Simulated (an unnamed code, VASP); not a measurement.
# Cross-check of Sb (antimonene monolayer) between VASP and the unnamed code

One calculation is typed for both programs; each brings its own data sets. How far apart do they land? The cell is taken from a series of runs on this material, whose earlier steps may have relaxed, scaled, displaced or heated it; both programs get it as it stands.

Method: plane waves, with VASP 6.6.1 beside it; PBE with D3(BJ) and PBE, spin-orbit coupling, in the unnamed code.

## (1) The starting structure

The cell holds 2 atoms: 2 Sb. Its edges and angles: a = 4.067 Å, b = 4.067 Å, c = 19.651 Å, α = 90.0°, β = 90.0°, γ = 120.0°. Vacuum lies along c.

## (2) the unnamed code: single point, PBE with D3(BJ)

The unnamed code runs on its default PAW (the set named soft_2) files.

A single point takes one fixed geometry, so differences don't come from the geometry; what else differs is listed under the comparison.

Contents of input.yaml:

```yaml
crystal:
  lattice:
    - [4.0668802835, 0.0, 0.0]
    - [-2.0334401417, 3.5220216396, 0.0]
    - [0.0, 0.0, 19.6510514576]
  atoms:
    - { symbol: Sb, position: [0.6666666667, 0.3333333333, 0.4579907604] }
    - { symbol: Sb, position: [0.3333333333, 0.6666666667, 0.5420092396] }
kpoints:
  mp_grid: { grid: [12, 12, 1] }
  band_path:
    path: [[0, 0, 0], [0.5, 0, 0], [0.33333333, 0.33333333, 0], [0, 0, 0]]
    npoints: 16
hamiltonian:
  xc: pbe
  dispersion: d3bj
scf:
  occupations: { method: fermi_dirac, width: 0.02585 }
  convergence: { dr2_threshold: 1.0e-10 }
efield:
  axis: 3
  dipole_correction: true
  ramp_position: 0.97
  ramp_width: 0.06
  amplitude: 0
output:
  dos: { projected: true, e_range: [-6, 5] }
  bader: true
  write_potential: true
  write_density: true
  volumetric_format: npy
  elf: true
```

Command:

```console
> dft run input.yaml --threads 2 --pin off --max-ram 3072MiB --backend cpu --events-out ev --progress --plain --runs-dir out
```

Numbers of over 12 decimals in the logs are rounded to 6 here.

The log of the run:

```text
Engine: dft, aarch64-unknown-linux-gnu
Pseudopotentials: kind: paw
Pseudopotential: Sb, paw, valence charge 15, recommended cutoff 420 eV (normal), Sb.paw
Functional definition: PBE
  parameter kappa = 0.804
  parameter beta = 0.066725
  exchange = pbe_x(kappa = kappa, mu = beta*pi^2/3)
  correlation = pbe_c(beta = beta)
Crystal: 2 atoms, lattice volume = 281.475 Å³
Basis set: ecut = 420 eV, 5501 PW (Γ)
Bands: 19, of which v1, the nominal top of the filled ones, is band 15 counted from 1 (14 counted from 0)
Symmetry: 6 space group operations
k-points: 19 of 144 (time reversal used)
Non-local potential: Sb, projectors of the file, l = 0: 2, l = 1: 2, l = 2: 2, l = 3: 2
PAW form: soft (Blöchl's): semilocal exchange-correlation on the pseudo side does not see the compensation charge
PAW one-centre angular grid: Sb, 590 points (default); XC on 64 Gauss nodes
Initial density: superposition of atomic densities (neutral atoms: chi_scale 0, normalization atom), corrected by the library's trained network
Initial wavefunctions: pseudopotential atomic-orbital guess
Functional: x = pbe(κ = 0.804, μ = 0.219515), c = pbe(β = 0.066725)
SCF iter   1: F=—  HF=-12969.289959 eV  |F-HF|=—  |Δ(HF+E_count)|=         —  Δρ=8.07e-4  dr2=3.16e-3  ethr=1.77e-3  p=0.000 e·Å  D=5.67e-14 V/Å  ΔV_dip=-0.00 eV  dr2_dipole=4.67e-9  V_vac-E_F(+/−)=4.25/4.25 eV  ⟨swp⟩=8.4  Hψ=2253  notcnv=0
efield: sawtooth ramp at fractional position 0.9700 (set: `efield.ramp_position`, or a place that a band, a saddle search or an elastic batch's reference lends), width 0.0600; the density the first Hamiltonian is built on has a dipole p = 0.000 e·Å; the dipole correction subtracts the counter field D = 5.67e-14 V/Å, which shifts the + side's vacuum level by -0.00 eV against the − side's; the planar-averaged density in the ramp window peaks in size at 3.6e-6 e/Å³
preconditioner: auto → Resta (q_TF=auto, 1.879 Å⁻¹)  ε∞=1.8  [insulator: Δε(μ)=1.196 eV  Ē_g=7.922 eV  σ=0.026 eV  W_gap=1.00  n_scr=28 (ndim 8)  ℏωp=7.0 eV  f_vac=0.706  D(μ)=0.00/eV (n_scr^D=0)  ε∞_Penn≈1.8  vacuum switching on, ρ_ref=4.6e-3 e/Å³]
SCF iter   2: F=—  HF=-12969.290084 eV  |F-HF|=—  |Δ(HF+E_count)|=   1.26e-4  Δρ=5.06e-4  dr2=1.21e-3  ethr=1.05e-5  p=-0.000 e·Å  D=-2.28e-5 V/Å  ΔV_dip=0.00 eV  dr2_dipole=2.79e-8  V_vac-E_F(+/−)=4.18/4.18 eV  ⟨swp⟩=2.5  Hψ=888  notcnv=0
SCF iter   3: F=—  HF=-12969.290738 eV  |F-HF|=—  |Δ(HF+E_count)|=   6.54e-4  Δρ=2.22e-4  dr2=1.10e-4  ethr=4.03e-6  p=0.000 e·Å  D=8.63e-5 V/Å  ΔV_dip=-0.00 eV  dr2_dipole=5.28e-7  V_vac-E_F(+/−)=4.13/4.13 eV  ⟨swp⟩=2.6  Hψ=734  notcnv=0
SCF iter   4: F=—  HF=-12969.290784 eV  |F-HF|=—  |Δ(HF+E_count)|=   4.60e-5  Δρ=7.25e-5  dr2=2.36e-5  ethr=3.66e-7  p=-0.000 e·Å  D=-1.92e-4 V/Å  ΔV_dip=0.00 eV  dr2_dipole=2.70e-6  V_vac-E_F(+/−)=4.12/4.12 eV  ⟨swp⟩=2.0  Hψ=694  notcnv=0
SCF iter   5: F=—  HF=-12969.290810 eV  |F-HF|=—  |Δ(HF+E_count)|=   2.66e-5  Δρ=6.98e-5  dr2=1.41e-4  ethr=7.88e-8  p=0.001 e·Å  D=6.64e-4 V/Å  ΔV_dip=-0.01 eV  dr2_dipole=3.20e-5  V_vac-E_F(+/−)=4.11/4.13 eV  ⟨swp⟩=2.7  Hψ=685  notcnv=0  recentre
SCF iter   6: F=—  HF=-12969.290792 eV  |F-HF|=—  |Δ(HF+E_count)|=   1.86e-5  Δρ=1.49e-5  dr2=1.05e-6  ethr=7.88e-8  p=-0.000 e·Å  D=-2.55e-5 V/Å  ΔV_dip=0.00 eV  dr2_dipole=4.88e-8  V_vac-E_F(+/−)=4.12/4.12 eV  ⟨swp⟩=2.6  Hψ=543  notcnv=0
SCF iter   7: F=—  HF=-12969.290810 eV  |F-HF|=—  |Δ(HF+E_count)|=   1.81e-5  Δρ=7.64e-6  dr2=1.77e-7  ethr=3.50e-9  p=0.000 e·Å  D=1.01e-6 V/Å  ΔV_dip=-0.00 eV  dr2_dipole=6.45e-12  V_vac-E_F(+/−)=4.12/4.12 eV  ⟨swp⟩=2.0  Hψ=646  notcnv=0
SCF iter   8: F=—  HF=-12969.290810 eV  |F-HF|=—  |Δ(HF+E_count)|=   5.73e-8  Δρ=8.59e-7  dr2=3.20e-9  ethr=5.90e-10  p=-0.000 e·Å  D=-2.53e-7 V/Å  ΔV_dip=0.00 eV  dr2_dipole=3.62e-13  V_vac-E_F(+/−)=4.12/4.12 eV  ⟨swp⟩=2.0  Hψ=646  notcnv=0
SCF iter   9: F=—  HF=-12969.290810 eV  |F-HF|=—  |Δ(HF+E_count)|=   2.77e-9  Δρ=5.08e-7  dr2=9.00e-10  ethr=1.07e-11  p=0.000 e·Å  D=1.76e-7 V/Å  ΔV_dip=-0.00 eV  dr2_dipole=2.65e-13  V_vac-E_F(+/−)=4.12/4.12 eV  ⟨swp⟩=2.1  Hψ=463  notcnv=0
SCF iter  10: F=-12969.290810 eV  HF=-12969.290810 eV  |F-HF|=3.64e-12  |Δ(HF+E_count)|=  2.91e-10  Δρ=7.68e-8  dr2=1.71e-11  ethr=1.00e-12  p=-0.000 e·Å  D=-5.23e-8 V/Å  ΔV_dip=0.00 eV  dr2_dipole=1.95e-15  V_vac-E_F(+/−)=4.12/4.12 eV  ⟨swp⟩=2.6  Hψ=1356  notcnv=0
SCF 1 converged in 10 iterations: F = -12969.290810 eV  dr2 = 1.71e-11
  greatest PAW one-centre occupation: 0.996 electrons in one spin orbital (limit 2), on the Sb atom at site 0 (counted from 0), in its partial waves of l = 2
NSCF: frozen V_eff on 49 k-points
efield: sawtooth ramp at fractional position 0.9700 (kept from the solve that this one continues, or follows in the run), width 0.0600; the density the first Hamiltonian is built on has a dipole p = -0.000 e·Å; the dipole correction subtracts the counter field D = -5.23e-8 V/Å, which shifts the + side's vacuum level by +0.00 eV against the − side's; the planar-averaged density in the ramp window peaks in size at 7.9e-9 e/Å³
WARN: The output density's exchange-correlation potential varies sharply where the density is thin. Do not read a vacuum level from v_tot or v_xc, or from such a field of the output density. On a cell that repeats whose density bears no net charge and no dipole along the vacuum's axis use v_es (v_loc + v_h of the components); under efield.dipole_correction with no amplitude use v_es + v_field, which holds any externa [...]
SCF converged after 10 iterations
Free energy (F): -12969.290810 eV
Harris-Foulkes:  -12969.290810 eV  (|F-HF|=3.64e-12)
Internal energy: -12969.290810 eV  (E = F + TS)
E sigma→0 (E₀):  -12969.290810 eV
Fermi energy:    -1.075271 eV
Dipole field:    D = -0.000000 V/Å  (p = -0.000000 e·Å, saw-weighted, corrected)
Work function:   Φ+ = 4.1192 eV   Φ− = 4.1192 eV
Levels:          The Fermi level and band energies are counted from a zero that moves with the ramp; work functions are not
--- Per-component energies (eV) ---
  E_band       = -666.176152
  E_kinetic    = 412.967289
  E_local      = -16117.065980  (includes V_loc(G=0)·N_el)
  E_nonlocal   = 724.321577
  E_hartree    = 7746.694614
  E_xc         = -275.934475
  E_vxc        = -191.068241  (∫ρ·V_xc dr)
  E_paw        = -9150.588032  (= ΣΔE_a)
  E_vpaw       = -988.719960  (= ΣTr[D̂ρ^β])
  E_aug_tail   = -0.000003  (compensation charges beyond the density's cutoff)
  E_efield     = 0.000000  (sawtooth field / dipole correction)
  E_vefield    = 0.000000  (∫n·V_field dr)
  E_ewald      = 3690.788468
  E_disp       = -0.474269  (pairwise vdW)
  E_smearing   = -0.000000  (= −TS)
  E_closure    = 0.000000  (closes the sum)
  Σ components = -12969.290810   (vs F -12969.290810, Δ=0.00e0)
--- Band table (eV; the first three rows and the last of 19) ---
  k-point 0: bands = [... 11 lower, -8.1373, -2.4658, -1.6482, -1.6482, 0.0171, 1.1359, 1.1359, 2.5225]
  k-point 1: bands = [... 11 lower, -8.1271, -2.4299, -2.3959, -1.8270, 0.4827, 1.0575, 1.3033, 2.6332]
  k-point 2: bands = [... 11 lower, -8.1300, -3.5189, -2.3519, -2.2216, 0.0933, 1.6197, 1.6686, 2.8822]
  k-point 18: bands = [... 11 lower, -10.2348, -5.3327, -3.6054, -3.6054, -0.3302, 1.8420, 1.8420, 4.8795]
--- Bader charges: 2 sites ---
  site symbol  charge [e]  shift [e]
     0     Sb      0.0000     0.0000
     1     Sb      0.0000     0.0000
  estimated error of the sums over rays = 1.6e-4 e
```

It took 28 s on 2 threads of Arm Neoverse N1, shared host.

## (3) VASP: single point, PBE with D3(BJ)

The same cell, functional, mesh and smearing now go to VASP, with its own data sets.

Lines of VASP's logs that name or quote its potential files are left out.

Contents of INCAR:

```
SYSTEM = Sb
PREC = Accurate
ENCUT = 400
EDIFF = 1E-06
NELM = 120
ISMEAR = -1
SIGMA = 0.02585
LREAL = .FALSE.
ALGO = Normal
GGA = PE
IVDW = 12
NBANDS = 11
LORBIT = 11
LWAVE = .FALSE.
LCHARG = .FALSE.
ISIF = 2
LDIPOL = .TRUE.
IDIPOL = 3
DIPOL = 0.5 0.5 0.5
LVHAR = .TRUE.
LASPH = .TRUE.
GGA_COMPAT = .FALSE.
EFERMI = MIDGAP
NELMDL = -8
KPAR = 2
```

Contents of POSCAR:

```
Sb
1.0
    4.0668802835      0.0000000000      0.0000000000
   -2.0334401417      3.5220216396      0.0000000000
    0.0000000000      0.0000000000     19.6510514576
Sb
2
Direct
    0.6666666667      0.3333333333      0.4579907604
    0.3333333334      0.6666666666      0.5420092396
```

Contents of KPOINTS:

```
Automatic mesh
0
Gamma
12 12 1
0 0 0
```

Potentials, in the order of the species: Sb (PBE family, release 64).

Command:

```console
> mpirun -np 2 vasp_std
```

The log of the run:

```text
[banner, memory and clock lines left out]
running    2 mpi-ranks, on    1 nodes
 distrk:  each k-point on    1 cores,    2 groups
 distr:  one band on    1 cores,    1 groups

 POSCAR found type information on POSCAR Sb
 POSCAR found :  1 types and       2 ions
 LDA part: xc-table for (Slater+PW92), standard interpolation
 POSCAR, INCAR and KPOINTS ok, starting setup
 FFT: planning ... GRIDC
 FFT: planning ... GRID_SOFT
 FFT: planning ... GRID
 WAVECAR not read
 entering main loop
       N       E                     dE             d eps       ncg     rms          rms(c)
DAV:   1     0.468075820796E+02    0.46808E+02   -0.24335E+03   418   0.477E+02
DAV:   2    -0.436551226536E+01   -0.51173E+02   -0.47881E+02   648   0.863E+01
DAV:   3    -0.808721722739E+01   -0.37217E+01   -0.37129E+01   572   0.298E+01
DAV:   4    -0.814555409478E+01   -0.58337E-01   -0.58330E-01   519   0.470E+00
DAV:   5    -0.814756792048E+01   -0.20138E-02   -0.20138E-02   600   0.957E-01
DAV:   6    -0.814762368130E+01   -0.55761E-04   -0.55761E-04   562   0.125E-01
DAV:   7    -0.814762581788E+01   -0.21366E-05   -0.21366E-05   611   0.210E-02
DAV:   8    -0.814762596173E+01   -0.14385E-06   -0.14380E-06   399   0.406E-03    0.302E+00
DAV:   9    -0.811937220749E+01    0.28254E-01   -0.14213E-02   481   0.602E-01    0.186E+00
DAV:  10    -0.810027357124E+01    0.19099E-01   -0.37612E-02   487   0.981E-01    0.101E-01
DAV:  11    -0.810015703734E+01    0.11653E-03   -0.18727E-03   518   0.236E-01    0.380E-02
DAV:  12    -0.809994733905E+01    0.20970E-03   -0.26466E-04   573   0.843E-02    0.214E-02
DAV:  13    -0.809994895818E+01   -0.16191E-05   -0.96377E-05   514   0.406E-02    0.155E-02
DAV:  14    -0.810001362579E+01   -0.64668E-04   -0.34405E-05   454   0.217E-02    0.724E-03
DAV:  15    -0.810016351007E+01   -0.14988E-03   -0.25341E-05   465   0.215E-02    0.256E-03
DAV:  16    -0.810021586423E+01   -0.52354E-04   -0.26490E-06   536   0.679E-03    0.108E-03
DAV:  17    -0.810023051885E+01   -0.14655E-04   -0.10882E-06   530   0.362E-03    0.624E-04
DAV:  18    -0.810023786217E+01   -0.73433E-05   -0.15285E-06   511   0.315E-03    0.304E-04
DAV:  19    -0.810024285667E+01   -0.49945E-05   -0.91031E-08   461   0.867E-04    0.343E-04
DAV:  20    -0.810024807554E+01   -0.52189E-05   -0.21509E-07   457   0.108E-03    0.235E-04
DAV:  21    -0.810024942623E+01   -0.13507E-05   -0.44030E-08   493   0.516E-04    0.409E-05
DAV:  22    -0.810024966634E+01   -0.24011E-06   -0.57254E-09   392   0.183E-04
   1 F= -.85744655E+01 E0= -.85744655E+01  d E =-.828501E-11
```

OUTCAR, selected parts (step 3):

```text
ion  position               nearest neighbor table
   1  0.667  0.333  0.458-   2 2.87   2 2.87   2 2.87
   2  0.333  0.667  0.542-   1 2.87   1 2.87   1 2.87

  LATTYP: Found a hexagonal cell.
 ALAT       =     4.0668802835
 C/A-ratio  =     4.8319719509

 Subroutine GETGRP returns: Found 12 space group operations
 (whereof 12 operations were pure point group operations)

The static configuration has the point symmetry D_3d.

 Found     19 irreducible k-points:

   k-points           NKPTS =     19   k-points in BZ     NKDIM =     19   number of bands    NBANDS=     11

   dimension x,y,z NGX =    28 NGY =   28 NGZ =  128
   dimension x,y,z NGXF=    56 NGYF=   56 NGZF=  256

   ENCUT  =  400.0 eV  29.40 Ry    5.42 a.u.   6.63  6.63 32.05*2*pi/ulx,y,z

   NELECT =      10.0000    total number of electrons

 k-points in reciprocal lattice and weights: Automatic mesh
   0.00000000  0.00000000  0.00000000       0.007
   0.08333333 -0.00000000  0.00000000       0.042
   0.16666667  0.00000000  0.00000000       0.042
   0.25000000 -0.00000000  0.00000000       0.042
   0.33333333  0.00000000  0.00000000       0.042
   0.41666667  0.00000000  0.00000000       0.042
   0.50000000 -0.00000000  0.00000000       0.021
   0.08333333  0.08333333  0.00000000       0.042
   0.16666667  0.08333333  0.00000000       0.083
[...]
0.33333333  0.25000000  0.00000000       0.083
   0.33333333  0.33333333  0.00000000       0.014

 dipolmoment           0.000000      0.000000     -0.000000 electrons x Angstroem

 average (electrostatic) potential at core
       1 -94.6363       2 -94.6363

 E-fermi :  -1.6925

 k-point     1 :       0.0000    0.0000    0.0000
  band No.  band energies     occupation
      1     -13.7872      2.00000
      2      -8.7193      2.00000
      3      -3.0584      2.00000
      4      -2.2834      2.00000
      5      -2.2834      2.00000
      6      -0.6444      0.00000
      7       0.5138      0.00000
      8       0.5138      0.00000
      9       1.9136      0.00000
     10       2.1341      0.00000
    ...

 k-point     2 :       0.0833   -0.0000    0.0000
  band No.  band energies     occupation
      1     -13.7108      2.00000
      2      -8.7100      2.00000
      3      -3.0395      2.00000
      4      -3.0205      2.00000
      5      -2.4626      2.00000
      6      -0.1633      0.00000
      7       0.4320      0.00000
      8       0.6834      0.00000
      9       2.0223      0.00000
     10       2.2199      0.00000
    ...

 k-point     3 :       0.1667    0.0000    0.0000
  band No.  band energies     occupation
      1     -13.4840      2.00000
      2      -8.7167      2.00000
      3      -4.1628      2.00000
      4      -2.9416      2.00000
      5      -2.8582      2.00000
      6      -0.5349      0.00000
      7       1.0055      0.00000
      8       1.0398      0.00000
      9       2.2712      0.00000
     10       2.4820      0.00000
    ...

 Edisp (eV)   -0.47422

  Total       0.03184     0.03184     0.13367     0.00000     0.00000     0.00000
  in kB       0.18123     0.18123     0.76088     0.00000     0.00000     0.00000
  external pressure =        0.37 kB  Pullay stress =        0.00 kB

  energy-cutoff  :      400.00
  volume of cell :      281.47
      direct lattice vectors                 reciprocal lattice vectors
     4.066880283  0.000000000  0.000000000     0.245888723  0.141963920  0.000000000
    -2.033440142  3.522021640  0.000000000     0.000000000  0.283927841  0.000000000
     0.000000000  0.000000000 19.651051458     0.000000000  0.000000000  0.050887862

 POSITION                                       TOTAL-FORCE (eV/Angst)
 -----------------------------------------------------------------------------------
      2.03344      1.17401      9.00000        -0.000000      0.000000     -0.085968
      0.00000      2.34801     10.65105         0.000000     -0.000000      0.085968
 -----------------------------------------------------------------------------------
    total drift:                               -0.000000      0.000000      0.000000

  FREE ENERGIE OF THE ION-ELECTRON SYSTEM (eV)
  ---------------------------------------------------
  free  energy   TOTEN  =        -8.5744655459 eV

  energy  without entropy=       -8.5744655459  energy(sigma->0) =       -8.57446555

 vacuum level on the upper side and lower side of the slab         2.447         2.447

 total charge
# of ion       s       p       d       tot
------------------------------------------
    1        1.211   1.170   0.028   2.409
    2        1.211   1.170   0.028   2.409
--------------------------------------------------
tot          2.422   2.341   0.055   4.818

[... 3 further parts left out ...]
```

## (4) Differences

Known differences besides the potentials themselves: the data sets hold 30 valence electrons in the unnamed code (on its default PAW (the set named soft_2) files) and 10 in VASP; the cutoff is 420 eV in the unnamed code and 400 eV in VASP. Total energies have different zeros and are not compared.

The two programs side by side:

```
              quantity  unnamed  VASP  difference
gap on the k mesh (eV)   1.175  1.182      -0.007
```

A gap on the mesh is an upper bound, since the band edges may lie between its points. Where the cell holds vacuum, a pressure given here is an average over it and none of the material.

[end of part 1 of 2]

[Lines on the potential files, build, host, timing and source positions are cut from VASP's logs without a mark.]

[Logs are printed without paths, hosts, clocks, repeated set-up lines and the standing remarks that a program may print on its own settings, such as how far it seeks lower states.]

[Hosts, paths, dates, database ids (printed as entryN), source tags and the programs' standing remarks are cut or masked in the printed files.]

[VASP runs that did not converge can be left out without a line of their own.]
